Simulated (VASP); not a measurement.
# H12CO5 in VASP: a series of runs, part 2 of 2

VASP 6.6.1. Earlier steps stand in the parts before.

## Step 4: Single point, PBE+D3(BJ)

File INCAR:

```
SYSTEM = H12CO5
PREC = Accurate ; ENCUT = 520
EDIFF = 1E-6 ; ISMEAR = -1
SIGMA = 0.02 ; LREAL = Auto
LASPH = .True. ; NELM = 80
ALGO = Normal ; ISIF = 2
LWAVE = .False. ; LCHARG = .False.
GGA = PE ; IVDW = 12
NBANDS = 38
```

File KPOINTS:

```
Automatic mesh
0
Gamma
  1 1 1
  0 0 0
```

File POSCAR:

```
H12CO5
1.0
    5.7184790000      0.0000000000      0.0000000000
    0.0000000000      5.7184790000      0.0000000000
    0.0000000000      0.0000000000      5.7184790000
O H C
5 12 1
Direct
    0.8090263163      0.4058771572      0.5419098330
    0.5188092848      0.3260832120      0.1728081890
    0.7510913304      0.0502231450      0.8458892653
    0.1796456715      0.9630882618      0.0331556695
    0.1925162268      0.6127678356      0.3480121200
    0.9598356486      0.4591255822      0.4670297819
    0.8530939783      0.2614156666      0.6334026933
    0.6008590746      0.3264854168      0.3277270057
    0.4188351483      0.1912221764      0.1661980397
    0.8874212881     -0.0020459986      0.9245990061
    0.6935235751      0.1740847523      0.9555338054
    0.3172696796      0.9308419249     -0.0632860591
    0.1715666001      0.8177873872      0.1330773445
    0.2693023792      0.9190905484      0.5111324183
    0.3019334337      0.4902352531      0.2941516442
    0.2123117004      0.6933661906      0.7008856726
    0.4764029036      0.6857592727      0.5563542334
    0.2985409232      0.7362097509      0.5391818349
```

Launch:

```bash
$ cat potpaw_PBE.64/O/POTCAR potpaw_PBE.64/H/POTCAR potpaw_PBE.64/C/POTCAR > POTCAR
$ mpirun -np 1 vasp_gam > vasp.out
```

Run time: 20 s. Hardware: 1 thread of AMD EPYC 7R43 (Zen 3), shared host; peak memory 0.27 GiB.

It converged, with:

```
Free energy                : -89.4912 eV
Pressure                   : 1.6 GPa
Largest force              : 2.044 eV/Å
Band gap on the k mesh     : 5.11 eV
Dispersion energy per atom : -0.033 eV
```

Forces on the atoms (eV/Å):
```
O    0.965 -0.660 -0.147
O    0.217  0.749  0.358
O   -1.683  1.106 -0.350
O    0.618 -0.394  0.526
O   -0.599 -0.028  0.037
H   -0.874  0.038  0.138
H   -0.753  0.614 -0.170
H    0.642  0.010 -0.089
H   -0.769 -0.929  0.019
H    1.626 -0.729  0.547
H    0.040 -0.273 -0.487
H   -0.168  0.103 -0.053
H   -0.029  0.360 -0.042
H    0.206  1.014 -0.239
H    0.435 -0.083 -0.448
H   -0.544 -0.484  0.536
H    1.342  0.048 -0.001
C   -0.672 -0.461 -0.138
```

Stress tensor (GPa, compression positive):
```
 2.10 -0.52  0.48
-0.52  1.82 -0.21
 0.48 -0.21  0.95
```

Levels at points of the mesh, in eV from the valence-band top:
```tsv
k point	band 20	band 21	band 22	band 23	band 24	band 25	band 26	band 27
(0.00, 0.00, 0.00)	-0.88	-0.31	-0.12	0.00	5.11	7.86	8.22	8.83
```

Caveat: the k points lie up to 1.10 Å⁻¹ apart.

## Step 5: Molecular dynamics, PBE+D3(BJ)

File INCAR:

```
PREC     = Accurate       # precision mode
ENCUT    = 520            # plane-wave cutoff, eV
EDIFF    = 1E-5           # SCF threshold, eV
ISMEAR   = -1             # smearing method
SIGMA    = 0.02           # smearing width, eV
LREAL    = Auto         
LASPH    = T              # aspherical terms in the spheres
NELM     = 60             # most SCF steps
ALGO     = Normal         # electronic algorithm
ISIF     = 2              # what is computed and relaxed
LWAVE    = F              # write WAVECAR
LCHARG   = T              # write CHGCAR
GGA      = PE             # functional
IVDW     = 12             # dispersion correction
NBANDS   = 38             # bands
IBRION   = 0              # ionic algorithm
NSW      = 40             # ionic steps
POTIM    = 0.5            # step
TEBEG    = 300.0        
TEEND    = 300.0        
ISYM     = 0            
NELMIN   = 4            
RANDOM_SEED= 435940 0 0   
MDALGO   = 3            
LANGEVIN_GAMMA= 20 20 20
```

File KPOINTS:

```
regular mesh
0
Gamma
  1 1 1
```

File POSCAR:

```
H12CO5
1.0
    5.7184790000      0.0000000000      0.0000000000
    0.0000000000      5.7184790000      0.0000000000
    0.0000000000      0.0000000000      5.7184790000
O H C
5 12 1
Direct
    0.8141467300      0.4131451100      0.5156761700
    0.5266574300      0.2330863500      0.2379131600
    0.7472166100      0.0844070600      0.8345115600
    0.1460630200      0.9423552300      0.0532044100
    0.2233489300      0.5650086100      0.3339578300
    0.9733268300      0.4432455700      0.4538191400
    0.8178985700      0.2945745300      0.6456216500
    0.6594520100      0.3008617600      0.3470845900
    0.4725195000      0.0935660500      0.3191420100
    0.8918451600      0.0125471500      0.8987645100
    0.6764191800      0.1564949200      0.9748276800
    0.2953956800      0.9743137400     -0.0244524100
    0.1671219500      0.7864967000      0.1272558900
    0.2292509700      0.8593557200      0.5394763600
    0.3324435000      0.4324382100      0.2909213500
    0.3036380300      0.5945429900      0.6927959100
    0.5153896200      0.7213770200      0.4998009300
    0.3253154800      0.6925062900      0.5261455500
```

Launch:

```bash
$ cat potpaw_PBE.64/O/POTCAR potpaw_PBE.64/H/POTCAR potpaw_PBE.64/C/POTCAR > POTCAR
$ mpirun -np 1 vasp_gam > vasp.out
```

Run time: 5.5 min. Hardware: 1 thread of AMD EPYC 7R43 (Zen 3), shared host; peak memory 0.3 GiB.

Results (log left out):

- Dispersion energy per atom: -0.033 eV

The path:
```tsv
step	potential energy change (eV)	largest force (eV/Å)	pressure (GPa)	volume (Å³)	temperature (K)
1	0.0000	0.3551	-0.29	187.00	295
2	0.0202	0.8437	-0.44	187.00	286
3	0.0703	1.2864	-0.47	187.00	264
4	0.1372	1.7531	-0.43	187.00	240
5	0.2010	2.0421	-0.34	187.00	219
6	0.2499	2.2477	-0.18	187.00	200
7	0.2719	2.3731	0.01	187.00	199
8	0.2642	2.3886	0.08	187.00	220
9	0.2306	2.3503	0.20	187.00	253
10	0.2017	2.3976	0.40	187.00	277
11	0.1973	2.5328	0.74	187.00	288
12	0.2204	2.8208	1.10	187.00	272
13	0.2627	3.1930	1.43	187.00	245
14	0.3125	3.5391	1.69	187.00	222
15	0.3560	3.8281	1.80	187.00	199
16	0.3862	4.0294	1.84	187.00	188
17	0.3979	4.0668	1.68	187.00	189
18	0.3906	3.9534	1.33	187.00	195
19	0.3780	3.7445	0.94	187.00	212
20	0.3632	3.4282	0.55	187.00	228
21	0.3504	3.0471	0.16	187.00	239
22	0.3404	2.6843	-0.18	187.00	252
23	0.3341	2.3501	-0.45	187.00	255
24	0.3320	2.0961	-0.67	187.00	255
25	0.3346	2.0369	-0.78	187.00	254
26	0.3397	2.1100	-0.75	187.00	254
27	0.3455	2.3106	-0.62	187.00	252
28	0.3482	2.4902	-0.43	187.00	244
29	0.3524	2.5755	-0.30	187.00	229
30	0.3445	2.4452	-0.16	187.00	230
31	0.3219	2.1083	-0.08	187.00	248
32	0.2941	1.7160	0.05	187.00	268
33	0.2703	1.8320	0.20	187.00	289
34	0.2625	1.9265	0.28	187.00	296
35	0.2747	1.8741	0.41	187.00	289
36	0.3056	1.7341	0.64	187.00	267
37	0.3525	1.6026	0.81	187.00	238
38	0.4056	2.0994	0.95	187.00	208
39	0.4463	2.4815	1.05	187.00	187
40	0.4656	2.6509	1.11	187.00	175
```

Caveat: the k points lie up to 1.10 Å⁻¹ apart.

## Step 6: Single point, PBE+D3(BJ)

This run uses another cell than the first one, of 6.85 Å³/atom, 0.659 times its volume.

File INCAR:

```
SYSTEM = H12CO5
PREC     = Accurate       ! precision mode
ENCUT    = 520            ! plane-wave cutoff, eV
EDIFF    = 1E-6           ! SCF threshold, eV
ISMEAR   = -1             ! smearing method
SIGMA    = 0.02           ! smearing width, eV
LREAL    = .False.        ! projectors in reciprocal space
LASPH    = .True.         ! aspherical terms in the spheres
NELM     = 120            ! most SCF steps
ALGO     = Normal         ! electronic algorithm
ISIF     = 2              ! what is computed and relaxed
LWAVE    = .False.        ! write WAVECAR
LCHARG   = .True.         ! write CHGCAR
GGA      = PE             ! functional
IVDW     = 12             ! dispersion correction
LELF     = .True.         ! ELF
LVHAR    = .True.       
NBANDS   = 38             ! bands
GGA_COMPAT= .False.
```

File KPOINTS:

```
regular mesh
0
Gamma
  1 1 1
  0 0 0
```

File POSCAR:

```
H12CO5
1.0
    4.9773270000      0.0000000000      0.0000000000
    0.0000000000      4.9773270000      0.0000000000
    0.0000000000      0.0000000000      4.9773270000
O H C
5 12 1
Direct
    0.8546957031      0.3146267063      0.6278269441
    0.5812557624      0.4989425047      0.2022772464
    0.7446165382     -0.0741562690      0.9482398886
    0.2148743693      1.2211172784      0.0860502033
    0.1198635332      0.7762399376      0.3981856125
    1.1142928725      0.5793069252      0.3914550923
    0.8009118147      0.1331035715      0.6924801204
    0.7532958956      0.3361844621      0.4526927807
    0.4301304696      0.3948303979      0.1382870766
    0.6114526934      0.0128181251      1.0688869749
    0.7014809354     -0.2774581618      0.9652570546
    0.0840611838      1.2585470073     -0.0535227041
    0.1298287213      1.0601875264      0.1714574911
    0.2888699095      1.0580176870      0.6437591904
    0.5373968799      0.5999605813      0.3570993025
    0.2796280011      0.7482932104      0.7715185279
    0.5423392918      0.8402702897      0.5400890880
    0.3200312135      0.8485880072      0.5811553069
```

Potentials or basis: VASP PAW PBE potentials, release 64 (O, H, C).

Launch:

```bash
$ cat potpaw_PBE.64/O/POTCAR potpaw_PBE.64/H/POTCAR potpaw_PBE.64/C/POTCAR > POTCAR
$ mpirun -np 1 vasp_gam > vasp.out
```

It took 18 s on 1 thread of Intel Xeon Platinum 8259CL at 2.50GHz (Skylake/Cascade Lake), shared host; peak memory 0.25 GiB.

Results (log left out):

```yaml
Free_energy: -88.9599 eV
Pressure: 3.1 GPa
Largest_force: 3.035 eV/Å
Band_gap_on_the_k_mesh: 5.38 eV
Dispersion_energy_per_atom: -0.053 eV
```

Forces on the atoms (eV/Å):
```
O   -0.507 -0.068 -0.892
O    2.927 -0.222 -0.769
O   -0.749 -1.482  0.408
O   -1.400 -1.145  0.059
O    0.345  0.109 -0.628
H   -0.416 -0.206 -0.151
H    0.066  0.164  0.174
H    0.736  0.042  0.738
H   -1.280 -0.648 -0.066
H    0.444 -0.354 -0.643
H    0.440  1.771  0.365
H   -0.209  0.489 -0.570
H    0.401  0.066  0.035
H   -0.011  0.143 -0.606
H   -0.420  0.871  0.851
H    0.184 -0.593  0.496
H   -0.196 -0.307 -0.613
C   -0.358  1.370  1.813
```

Stress tensor (GPa, compression positive):
```
2.73 1.57 1.75
1.57 3.48 1.23
1.75 1.23 3.19
```

Levels at points of the mesh, in eV from the valence-band top:
```tsv
k point	band 19	band 20	band 21	band 22	band 23	band 24	band 25	band 26	band 27	band 28
(0.00, 0.00, 0.00)	-1.35	-0.76	-0.54	-0.36	0.00	5.38	7.90	9.24	9.66	10.11
```

Caveat: the k points lie up to 1.26 Å⁻¹ apart.

## Step 7: Overview

| task | cell | gap on the mesh (eV) | pressure (GPa) | largest force (eV/Å) |
| --- | --- | --- | --- | --- |
| single point | a = 5.718 Å, 18 atoms | 5.11 | 1.6 | 2.04 |
| molecular dynamics | a = 5.718 Å, 18 atoms | - | - | - |
| single point | a = 4.977 Å, 18 atoms | 5.38 | 3.1 | 3.03 |

Alike in all rows: level PBE+D3(BJ); potentials or basis VASP PAW PBE potentials, release 64 (O, H, C); no spin polarisation; k mesh 1 × 1 × 1; cutoff (eV) 520; smearing fermi-dirac 0.02 eV.

Caveats: all runs use coarse meshes.

Absolute energies hang on the potentials; compare differences alone.
